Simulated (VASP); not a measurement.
# Ce (relaxed from the hcp structure, space group P6_3/mmc): computed properties

All values below come from r2SCAN meta-GGA, VASP's PBE PAW potentials (set 64) (plane waves; VASP).

```json
{
 "space_group": "P6_3/mmc (194)",
 "cell": "a = b = 3.0231 Å, c = 6.1910 Å, α = β = 90.00°, γ = 120.00°",
 "volume_per_atom": "24.50 Å^3/atom",
 "band gap (over mesh and band path)": "none (metal, semimetal or under 0.01 eV)",
 "density": "9.50 g/cm³"
}
```

```xyz
2
Lattice="3.0231 0.0000 0.0000 -1.5116 2.6181 0.0000 0.0000 0.0000 6.1910" Properties=species:S:1:pos:R:3 pbc="T T T"
Ce     0.0000     1.7454     1.5478
Ce     1.5116     0.8727     4.6433
```

The structure was generated: Ce was put into the hcp type (P6_3/mmc), which need not be its known phase. It was relaxed first, which changed the volume by -29 %. The run had no spin polarisation, so magnetic states with localised 4f electrons, which can have a much larger volume, weren't tried. The cell shown is that of the non-magnetic state, and its c/a is far above that of close-packed spheres. Symmetry was kept, so distortions that lower it aren't found.
